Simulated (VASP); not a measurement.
# GaCNHF: constrained RPA: how the levels kept from screening move one pair's Coulomb integrals

GaCNHF, molecule in box, 5 atoms in the cell. PBE, constrained RPA for the effective Coulomb interaction; PAW potentials N_GW, C_GW, Ga_d_GW, F_GW, H_GW (PBE set).

Room added around the molecule (Å): 8; Target states: HOMO and LUMO; Empty bands asked for: 397; Cutoff of the response function (eV): 80.

## Input

INCAR.step1:
```
SYSTEM = GaHCNF
ALGO = Normal ; EDIFF = 1E-7
ENCUT = 490 ; GGA = PE
ISMEAR = -1 ; LASPH = .True.
LCHARG = .False. ; LWAVE = .True.
NELM = 150 ; PREC = Accurate
SIGMA = 0.02
```

INCAR.step2, as INCAR.step1 but for:
```
- NELM = 150
+ LOPTICS = .True.
+ NBANDS = 412
+ NELM = 40
+ NELMIN = 12
```

INCAR.step3:
```
SYSTEM = GaHCNF
ALGO = CRPA ; ENCUT = 490
ENCUTGW = 80 ; GGA = PE
ISMEAR = -1 ; LASPH = .True.
LCHARG = .False. ; LOCALIZED_BASIS = BLOCH
LWAVE = .False. ; NBANDS = 412
NTARGET_STATES = 15 16 ; PREC = Accurate
PRECFOCK = Fast ; SIGMA = 0.02
```

INCAR.step4, as INCAR.step3 but for:
```
+ NCRPA_BANDS = 15 16
```

INCAR.step5 to INCAR.step6 change the same tag again: NCRPA_BANDS = 14 15 16 17, 13 14 15 16 17 18.

KPOINTS:
```
k-points
0
Gamma
  1 1 1
```

POSCAR:
```
GaHCNF
1.0
   10.9400000000      0.0000000000      0.0000000000
    0.0000000000     11.6400000000      0.0000000000
    0.0000000000      0.0000000000     10.3600000000
N C Ga F H
1 1 1 1 1
Direct
    0.6343098700      0.3436469100      0.6138320500
    0.5819332700      0.4117311000      0.5549807000
    0.4996023700      0.5306056700      0.4582818600
    0.3656901300      0.4814218200      0.3861679500
    0.5397212000      0.6563530900      0.4408976800
```

Commands (each step's output is kept before the next begins):
```
cat potpaw_PBE.64/N_GW/POTCAR potpaw_PBE.64/C_GW/POTCAR potpaw_PBE.64/Ga_d_GW/POTCAR potpaw_PBE.64/F_GW/POTCAR potpaw_PBE.64/H_GW/POTCAR > POTCAR
cp INCAR.step1 INCAR
mpirun -np 4 vasp_std > vasp.out
cp INCAR.step2 INCAR
mpirun -np 4 vasp_std > vasp.out
cp INCAR.step3 INCAR
mpirun -np 4 vasp_std > vasp.out
rm WFULL*.tmp
cp INCAR.step4 INCAR
mpirun -np 4 vasp_std > vasp.out
rm WFULL*.tmp
cp INCAR.step5 INCAR
mpirun -np 4 vasp_std > vasp.out
rm WFULL*.tmp
cp INCAR.step6 INCAR
mpirun -np 4 vasp_std > vasp.out
```

## Result

- Smallest screened Coulomb mean in the table (eV): 6.75
- Largest (eV): 6.83

The same integrals with different levels kept from screening:

| Transitions left out of the screening | Number of target states | Screened Coulomb mean (eV) | Screened exchange between states (eV) | Bare exchange between states (eV) |
|---|---|---|---|---|
| nothing | 2 | 6.75 | 0.16 | 0.22 |
| HOMO and LUMO (bands 15 to 16) | 2 | 6.75 | 0.17 | 0.22 |
| HOMO-1 to LUMO+1 (bands 14 to 17) | 2 | 6.76 | 0.17 | 0.22 |
| HOMO-2 to LUMO+2 (bands 13 to 18) | 2 | 6.83 | 0.17 | 0.22 |

Target levels:

| Band | Energy (eV) | Occupation |
|---|---|---|
| 15 | -8.18 | 1.00 |
| 16 | -3.06 | 0.00 |

VASP 6.6.1 took 315 s on 4 cores (Intel Xeon Platinum 8259CL @ 2.50GHz (Skylake/Cascade Lake)), a shared host.
